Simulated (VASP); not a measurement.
These are vdW-DF-cx, VASP's PBE PAW potentials (set 64) (plane waves; VASP) values and carry that method's errors.

VASP input:

**KPOINTS**
```
k-points along high-symmetry lines
10
Line-mode
Reciprocal
  0.000000   0.000000   0.000000 ! GAMMA
  0.000000   0.000000   0.500000 ! X

  0.000000   0.000000   0.500000 ! X
  0.250000   0.250000   0.250000 ! P

  0.250000   0.250000   0.250000 ! P
  0.000000   0.500000  -0.000000 ! N

  0.000000   0.500000  -0.000000 ! N
  0.000000   0.000000   0.000000 ! GAMMA

  0.000000   0.000000   0.000000 ! GAMMA
  0.500000   0.500000  -0.500000 ! M

  0.500000   0.500000  -0.500000 ! M
  0.292017   0.707983  -0.292017 ! S

 -0.292017   0.292017   0.292017 ! S_0
  0.000000   0.000000   0.000000 ! GAMMA

  0.000000   0.000000   0.500000 ! X
 -0.084034   0.084034   0.500000 ! R

  0.500000   0.500000  -0.084034 ! G
  0.500000   0.500000  -0.500000 ! M
```

**INCAR**
```
AGGAC  =  0.0
ALGO  =  Normal
EDIFF  =  1E-7
ENCUT  =  520
GGA  =  CX
ICHARG  =  11
ISMEAR  =  0
LASPH  =  .True.
LCHARG  =  .False.
LMAXMIX  =  6
LORBIT  =  11
LREAL  =  .False.
LUSE_VDW  =  .True.
LWAVE  =  .False.
NELM  =  100
PREC  =  Accurate
SIGMA  =  0.05
SYSTEM  =  WSi2
```

POSCAR:
```
WSi2
1
   -1.6069611005     1.6069611005     3.9209975753
    1.6069611005    -1.6069611005     3.9209975753
    1.6069611005     1.6069611005    -3.9209975753
Si W
2 1
Direct
  0.6654713156   0.6654713156   0.0000000000
  0.3345286844   0.3345286844   0.0000000000
  0.0000000000   0.0000000000   1.0000000000
```

POTCAR, in this order: Si W_sv (PBE.64 set). Program: vasp_std. Read from the step before: CHGCAR.

What VASP printed:

File OSZICAR:
```
       N       E                     dE             d eps       ncg     rms          rms(c)
DAV:   1     0.133304582997E+03    0.13330E+03   -0.11265E+04  2700   0.149E+03
DAV:   2    -0.150256996123E+02   -0.14833E+03   -0.14616E+03  3099   0.359E+02
DAV:   3    -0.191488204760E+02   -0.41231E+01   -0.40023E+01  3597   0.517E+01
DAV:   4    -0.191810318944E+02   -0.32211E-01   -0.32202E-01  3078   0.529E+00
DAV:   5    -0.191814711432E+02   -0.43925E-03   -0.43922E-03  3631   0.610E-01
DAV:   6    -0.191814816084E+02   -0.10465E-04   -0.10467E-04  3162   0.928E-02
DAV:   7    -0.191814819726E+02   -0.36422E-06   -0.36271E-06  3673   0.161E-02
DAV:   8    -0.191814819843E+02   -0.11708E-07   -0.13636E-07  2878   0.309E-03
   1 F= -.19181482E+02 E0= -.19180997E+02  d E =-.969889E-03
```

### OUTCAR
```
 val. band max:       11.9458419530   @ k =   0.2500   0.2500   0.2500

 cond. band min:      11.9712878304   @ k =   0.0000   0.0000   0.0556



 k-point     1 :       0.0000    0.0000    0.0000
  band No.  band energies     occupation
      1     -61.9698      2.00000
      2     -26.2246      2.00000
      3     -26.2007      2.00000
      4     -26.2007      2.00000
      5      -2.1656      2.00000
      6       5.0415      2.00000
      7       8.1435      2.00000
      8       8.5554      2.00000
      9       9.0308      2.00000
     10       9.0308      2.00000
     11      12.4812      0.00000
     12      14.6290      0.00000
     13      14.8594      0.00000
     14      14.9624      0.00000
     15      14.9624      0.00000

 k-point     2 :       0.0000    0.0000    0.0556
  band No.  band energies     occupation
      1     -61.9694      2.00000
      2     -26.2234      2.00000
      3     -26.2071      2.00000
      4     -26.2063      2.00000
      5      -2.0653      2.00000
      6       5.1335      2.00000
      7       7.7873      2.00000
      8       8.5778      2.00000
      9       8.7711      2.00000
     10       9.4035      2.00000
     11      11.9713      0.91028
     12      14.4755      0.00000
     13      15.0371      0.00000
     14      15.0625      0.00000
     15      15.1624      0.00000

 k-point     3 :       0.0000    0.0000    0.1111
  band No.  band energies     occupation
      1     -61.9681      2.00000
      2     -26.2254      2.00000
      3     -26.2225      2.00000
      4     -26.2198      2.00000
      5      -1.7688      2.00000
      6       5.3939      2.00000
      7       7.2645      2.00000
      8       8.1504      2.00000
      9       8.6490      2.00000
     10       9.9110      2.00000
     11      10.8673      2.00000
     12      14.2673      0.00000
     13      15.2329      0.00000
     14      15.2752      0.00000
     15      15.7619      0.00000

...
```

The density is held fixed in this step, so its total energy and stress have no physical meaning. Unless said otherwise, spin-orbit coupling is left out, though it shifts the bands of the heavy elements here.

The compound is WSi2 in the MoSi2 type structure. It was relaxed first. It comes out as a metal: band 11 is empty at Γ and filled further along the line to X. The printed band edges therefore don't bound a gap; they only sort the states on this path by their occupation.
